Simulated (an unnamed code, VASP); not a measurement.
## CrTe (NiAs prototype) in two plane-wave programs

Wanted: the spread between two codes on one cell, functional and k mesh. The start cell is built, not measured: As first built, before any earlier steps moved the atoms or strained the cell (in the runner's words): NiAs prototype, lattice guessed from radii. The cell is taken from a series of runs on this material, whose earlier steps may have relaxed, scaled, displaced or heated it; both programs get it as it stands.

Main program and level: unnamed code; plane waves, with VASP 6.6.1 beside it; LDA, DFT+U.

**1. The starting structure**

It takes space group P6_3/mmc (No. 194, hexagonal). The conventional cell has a = 4.113 Å, b = 4.113 Å, c = 6.375 Å, α = 90.00°, β = 90.00°, γ = 120.00°. Nearest to Cr lie 6 Te at 2.86 Å and 2 Cr at 3.19 Å. Nearest to Te lie 6 Cr at 2.86 Å. As first built, before any earlier steps moved the atoms or strained the cell (in the runner's words): NiAs prototype, lattice guessed from radii. Farther neighbours and most contacts between anions are not listed.

Structure file:

```xyz
4
Lattice="4.1131 0.0000 0.0000 -2.0566 3.5621 0.0000 0.0000 0.0000 6.3754" Properties=species:S:1:pos:R:3 pbc="T T T"
Cr    0.0000    0.0000    0.0000
Cr    0.0000    0.0000    3.1877
Te    0.0000    2.3747    1.5938
Te    2.0566    1.1874    4.7816
```

**2. VASP: relaxation of cell and atoms, LDA, DFT+U**

The relaxed volume is the usual yardstick between codes: in a stiff, nearly cubic crystal its relative difference is about their pressure difference at one cell divided by the bulk modulus.

Lines of VASP's logs that name or quote its potential files are left out.

Input file INCAR:

```
PREC     = Accurate       # precision mode
ENCUT    = 600            # plane-wave cutoff, eV
EDIFF    = 1E-7           # SCF threshold, eV
ISMEAR   = -1             # smearing method
SIGMA    = 0.05           # smearing width, eV
LREAL    = False          # projectors in reciprocal space
LASPH    = True           # aspherical terms in the spheres
NELM     = 150            # most SCF steps
ALGO     = Normal         # electronic algorithm
ISIF     = 3              # what is computed and relaxed
LWAVE    = False          # write WAVECAR
LCHARG   = False          # write CHGCAR
ISPIN    = 2              # spin polarisation
MAGMOM   = 3 3 0 0        # initial moments
LORBIT   = 11             # projections on sites
LMAXMIX  = 4              # l up to which the mixer works
LDAU     = True           # DFT+U
LDAUTYPE = 2            
LDAUL    = 2 -1           # shell
LDAUU    = 3.5 0          # U, eV
LDAUJ    = 0 0          
LDAUPRINT= 1            
GGA      = CA             # functional
IBRION   = 2              # ionic algorithm
NSW      = 60             # ionic steps
EDIFFG   = -0.01          # ionic threshold
```

Input file POSCAR:

```
CrTe
1.0
    4.1131293940      0.0000288680      0.0000000000
   -2.0565896970      3.5620601110      0.0000000000
    0.0000000000      0.0000000000      6.3754000000
Cr Te
2 2
Direct
    0.0000000000      0.0000000000      0.0000000000
    0.0000000000      0.0000000000      0.5000000000
    0.3333333330      0.6666666670      0.2500000000
    0.6666666670      0.3333333330      0.7500000000
```

Input file KPOINTS:

```
regular mesh
0
Gamma
  6 6 4
```

PAW data sets: Cr_pv and Te (LDA family, release 64).

Started as:

```sh
> mpirun -np 1 vasp_std > vasp.out
```

Numbers of over 12 decimals in the logs are rounded to 6 here.

The log of the run:

```text
[banner, memory and clock lines left out]
POSCAR found type information on POSCAR CrTe
 POSCAR found :  2 types and       4 ions
 LDA part: xc-table for (Slater(with rela. corr.)+CA(PZ))
 , standard interpolation
 POSCAR, INCAR and KPOINTS ok, starting setup
 FFT: planning ... GRIDC
 FFT: planning ... GRID_SOFT
 FFT: planning ... GRID
 WAVECAR not read
 entering main loop
N       E                     dE             d eps       ncg     rms          rms(c)
DAV:   1     0.347621628259E+03    0.34762E+03   -0.19782E+04  2204   0.153E+03
DAV:   2     0.102824934534E+01   -0.34659E+03   -0.33778E+03  2122   0.400E+02
DAV:   3    -0.214172216757E+02   -0.22445E+02   -0.21836E+02  2867   0.993E+01
DAV:   4    -0.220500881629E+02   -0.63287E+00   -0.62852E+00  2474   0.143E+01
DAV:   5    -0.220704942673E+02   -0.20406E-01   -0.20393E-01  3101   0.269E+00    0.117E+01
DAV:   6    -0.244892727930E+02   -0.24188E+01   -0.24245E+01  2457   0.352E+01    0.146E+01
DAV:   7    -0.239955596300E+02    0.49371E+00   -0.27013E+00  2453   0.180E+01    0.572E+00
DAV:   8    -0.239629039453E+02    0.32656E-01   -0.78398E-01  2599   0.691E+00    0.303E+00
DAV:   9    -0.239728138060E+02   -0.99099E-02   -0.93598E-02  2712   0.242E+00    0.154E+00
DAV:  10    -0.239681949524E+02    0.46189E-02   -0.12727E-02  2570   0.968E-01    0.784E-01
DAV:  11    -0.239670429044E+02    0.11520E-02   -0.11181E-02  2667   0.782E-01    0.183E-01
DAV:  12    -0.239672200729E+02   -0.17717E-03   -0.58284E-04  2379   0.146E-01    0.502E-02
DAV:  13    -0.239672227561E+02   -0.26832E-05   -0.24493E-05  3163   0.292E-02    0.223E-02
DAV:  14    -0.239672244522E+02   -0.16961E-05   -0.58434E-06  2486   0.149E-02    0.119E-02
DAV:  15    -0.239672254301E+02   -0.97790E-06   -0.10390E-06  2652   0.724E-03    0.513E-03
DAV:  16    -0.239672254601E+02   -0.29982E-07   -0.13983E-07  1640   0.314E-03
   1 F= -.23967225E+02 E0= -.23960743E+02  d E =-.239672E+02  mag=     8.0001
       N       E                     dE             d eps       ncg     rms          rms(c)
DAV:   1    -0.249321115207E+02   -0.96489E+00   -0.17776E+01  2421   0.448E+01    0.835E+00
DAV:   2    -0.239774423095E+02    0.95467E+00   -0.55756E+00  2475   0.242E+01    0.575E+00
DAV:   3    -0.240165006551E+02   -0.39058E-01   -0.32897E-01  2471   0.558E+00    0.152E+00
DAV:   4    -0.239926227892E+02    0.23878E-01   -0.92490E-02  2606   0.207E+00    0.890E-01
DAV:   5    -0.239853508260E+02    0.72720E-02   -0.12589E-02  2374   0.734E-01    0.467E-01
DAV:   6    -0.239839369485E+02    0.14139E-02   -0.17806E-03  2931   0.343E-01    0.311E-01
DAV:   7    -0.239835722023E+02    0.36475E-03   -0.41291E-04  2757   0.165E-01    0.597E-02
DAV:   8    -0.239835748381E+02   -0.26357E-05   -0.92252E-05  2689   0.798E-02    0.206E-02
DAV:   9    -0.239835757814E+02   -0.94338E-06   -0.67240E-06  2850   0.149E-02    0.125E-02
DAV:  10    -0.239835759878E+02   -0.20632E-06   -0.46334E-07  2219   0.520E-03    0.514E-03
DAV:  11    -0.239835760137E+02   -0.25902E-07   -0.40584E-08  1211   0.145E-03
   2 F= -.23983576E+02 E0= -.23977165E+02  d E =-.163506E-01  mag=     8.0002
       N       E                     dE             d eps       ncg     rms          rms(c)
DAV:   1    -0.240644738726E+02   -0.80898E-01   -0.14679E+00  2426   0.133E+01    0.241E+00
DAV:   2    -0.239884403220E+02    0.76034E-01   -0.45509E-01  2487   0.737E+00    0.176E+00
DAV:   3    -0.239906880579E+02   -0.22477E-02   -0.21928E-02  2526   0.146E+00    0.473E-01
DAV:   4    -0.239878124011E+02    0.28757E-02   -0.89250E-03  2621   0.718E-01    0.255E-01
DAV:   5    -0.239870504107E+02    0.76199E-03   -0.18871E-03  2269   0.214E-01    0.135E-01
DAV:   6    -0.239869296326E+02    0.12078E-03   -0.21621E-04  2825   0.123E-01    0.958E-02
DAV:   7    -0.239869125675E+02    0.17065E-04   -0.16925E-05  2957   0.322E-02    0.589E-02
DAV:   8    -0.239869023200E+02    0.10247E-04   -0.95197E-06  2787   0.232E-02    0.754E-03
DAV:   9    -0.239869020476E+02    0.27245E-06   -0.29761E-06  2808   0.139E-02    0.345E-03
DAV:  10    -0.239869020688E+02   -0.21189E-07   -0.11805E-07  1535   0.200E-03
   3 F= -.23986902E+02 E0= -.23980478E+02  d E =-.196766E-01  mag=     8.0002
[... lines that VASP prints between these steps are left out, but for these:]
 reached required accuracy - stopping structural energy minimisation
```

From OUTCAR (step 2):

```text
 ion  position               nearest neighbor table
   1  0.000  0.000  0.000-   3 2.86   4 2.86   4 2.86   3 2.86   4 2.86   3 2.86
   2  0.000  0.000  0.500-   3 2.86   4 2.86   4 2.86   3 2.86   4 2.86   3 2.86
   3  0.333  0.667  0.250-   1 2.86   2 2.86   1 2.86   2 2.86   1 2.86   2 2.86
   4  0.667  0.333  0.750-   1 2.86   2 2.86   1 2.86   2 2.86   1 2.86   2 2.86

The overall configuration has the point symmetry D_3d.
 The point group associated with its full space group is D_6h.

----------------------------------------------------------------------------------------

  volume of cell :      93.4077

  direct lattice vectors                    reciprocal lattice vectors
     4.113129394  0.000028868  0.000000000     0.243122900  0.140369347  0.000000000
    -2.056589697  3.562060111  0.000000000    -0.000001970  0.280735281  0.000000000
     0.000000000  0.000000000  6.375400000     0.000000000  0.000000000  0.156852903

 Following reciprocal coordinates:
            Coordinates               Weight
  0.000000  0.000000  0.000000      1.000000
  0.166667  0.000000  0.000000      6.000000
  0.333333  0.000000  0.000000      6.000000
  0.500000  0.000000  0.000000      3.000000
  0.166667  0.166667  0.000000      6.000000
[...]
14       5.2202      1.00000
     15       9.9858      0.00000
     16      10.1875      0.00000
     17      10.3107      0.00000
     18      10.3107      0.00000
     19      11.0286      0.00000
     20      11.0286      0.00000
     21      11.6050      0.00000
     22      11.6050      0.00000
     23      12.0685      0.00000
     24      12.0685      0.00000
     25      12.8368      0.00000

 k-point    15 :       0.0000    0.0000    0.5000
  band No.  band energies     occupation
      1     -32.2205      1.00000
      2     -32.2205      1.00000
      3     -32.2102      1.00000
      4     -32.2102      1.00000
      5     -32.2102      1.00000
      6     -32.2102      1.00000
      7      -4.6079      1.00000
      8      -4.6079      1.00000
      9       4.2088      1.00000
     10       4.2088      1.00000
     11       5.9544      1.00000
     12       5.9544      1.00000
     13       5.9544      1.00000
     14       5.9544      1.00000
     15       9.8000      0.00000
     16       9.8000      0.00000
     17      10.2089      0.00000
     18      10.2089      0.00000
     19      10.2089      0.00000
     20      10.2089      0.00000
     21      11.7957      0.00000
     22      11.7957      0.00000
     23      11.7957      0.00000
     24      11.7957      0.00000
     25      13.1909      0.00000

 k-point    16 :       0.1667    0.0000    0.5000
  band No.  band energies     occupation
      1     -32.2202      1.00000
      2     -32.2202      1.00000
      3     -32.2117      1.00000
      4     -32.2117      1.00000
      5     -32.2105      1.00000
      6     -32.2105      1.00000
      7      -4.4224      1.00000
      8      -4.4224      1.00000
      9       3.8696      1.00000
     10       3.8696      1.00000
     11       5.4696      1.00000
     12       5.4696      1.00000
     13       5.7447      1.00000
     14       5.7447      1.00000
     15       9.7183      0.00000
     16       9.7183      0.00000
     17      10.3302      0.00000
     18      10.3302      0.00000
     19      10.4891      0.00000
     20      10.4891      0.00000
     21      11.4649      0.00000
     22      11.4649      0.00000
     23      11.9168      0.00000
     24      11.9168      0.00000
     25      13.5005      0.00000

 k-point    17 :       0.3333    0.0000    0.5000
  band No.  band energies     occupation
      1     -32.2195      1.00000
      2     -32.2195      1.00000
      3     -32.2146      1.00000
      4     -32.2146      1.00000
      5     -32.2112      1.00000
      6     -32.2112      1.00000
      7      -3.9909      1.00000
      8      -3.9909      1.00000
      9       2.7686      1.00000
     10       2.7686      1.00000
     11       5.3129      1.00000
     12       5.3129      1.00000
     13       5.3793      1.00000
     14       5.3793      1.00000
     15       9.2515      0.00000
     16       9.2515      0.00000
     17      10.6929      0.00000
     18      10.6929      0.00000
     19      10.8138      0.00000
     20      10.8138      0.00000
     21      11.5479      0.00000
     22      11.5479      0.00000
     23      11.8171      0.00000
     24      11.8171      0.00000
     25      12.4757      0.00000

------------------------ aborting loop because EDIFF is reached ----------------------------------------

  FORCE on cell =-STRESS in cart. coord.  units (eV):
  Direction    XX          YY          ZZ          XY          YZ          ZX
  --------------------------------------------------------------------------------------
  augment   124.44399   124.44399   124.29914    -0.00001    -0.00000    -0.00000
  -------------------------------------------------------------------------------------
  Total        0.0206636      0.0206636     -0.0361275      0.0000000     -0.0000000      0.0000000
  in kB        0.3658552      0.3658552     -0.6396473      0.0000000     -0.0000000      0.0000000
  external PRESSURE =       0.0306877 kB  Pullay stress =       0.0000000 kB

 VOLUME and BASIS-vectors are now :
 -----------------------------------------------------------------------------
  energy-cutoff  :      600.00
  volume of cell :       90.49
      direct lattice vectors                 reciprocal lattice vectors
     4.070273693  0.000028567 -0.000000000     0.245682729  0.141847289 -0.000000000
    -2.035161586  3.524946135 -0.000000000    -0.000001991  0.283691129 -0.000000000
     0.000000000  0.000000000  6.307099835     0.000000000  0.000000000  0.158551478

 POSITION                                       TOTAL-FORCE (eV/Angst)
 -----------------------------------------------------------------------------------
      0.00000      0.00000      0.00000         0.000000      0.000000     -0.000000
      0.00000      0.00000      3.15355         0.000000      0.000000     -0.000000
     -0.00002      2.34997      1.57677         0.000000     -0.000000      0.000000
      2.03513      1.17500      4.73032        -0.000000      0.000000     -0.000000
 -----------------------------------------------------------------------------------
    total drift:                                0.000000      0.000000      0.000000

  FREE ENERGIE OF THE ION-ELECTRON SYSTEM (eV)
  ---------------------------------------------------
  free  energy   TOTEN  =       -23.9869020688 eV

  energy  without entropy=      -23.9740532534  energy(sigma->0) =      -23.98047766

 reached required accuracy - stopping structural energy minimisation

 total charge
# of ion       s       p       d       tot
------------------------------------------
    1        0.222   6.171   4.228  10.621
    2        0.222   6.171   4.228  10.621
    3        1.366   2.068   0.043   3.477
    4        1.366   2.068   0.043   3.477
--------------------------------------------------
tot          3.176  16.477   8.543  28.196

 magnetization (x)
# of ion       s       p       d       tot
------------------------------------------
    1        0.039   0.025   3.825   3.890
    2        0.039   0.025   3.825   3.890
    3        0.006  -0.198   0.023  -0.169
    4        0.006  -0.198   0.023  -0.169
--------------------------------------------------
tot          0.092  -0.345   7.696   7.442

[... 4 further parts left out ...]
```

CONTCAR:

```
CrTe
   1.00000000000000
     4.0702736927482910    0.0000285672121773   -0.0000000000000000
    -2.0351615858974208    3.5249461353896945   -0.0000000000000000
     0.0000000000000000    0.0000000000000000    6.3070998345718996
  Cr              Te
     2     2
Direct
     0.0000000000000000    0.0000000000000000    0.0000000000000000
     0.0000000000000000    0.0000000000000000    0.5000000000000000
     0.3333333329999988    0.6666666670000012    0.2500000000000000
     0.6666666670000012    0.3333333329999988    0.7500000000000000
```

A U on the itinerant d states of such a compound is hard to justify; it moves the bands at the Fermi level and favours large moments.

[end of part 1 of 2]

[Lines on the potential files, build, host, timing and source positions are cut from VASP's logs without a mark.]

[Logs are printed without paths, hosts, clocks, repeated set-up lines and the standing remarks that a program may print on its own settings, such as how far it seeks lower states.]

[Hosts, paths, dates, database ids (printed as entryN), source tags and the programs' standing remarks are cut or masked in the printed files.]

[VASP runs that did not converge can be left out without a line of their own.]
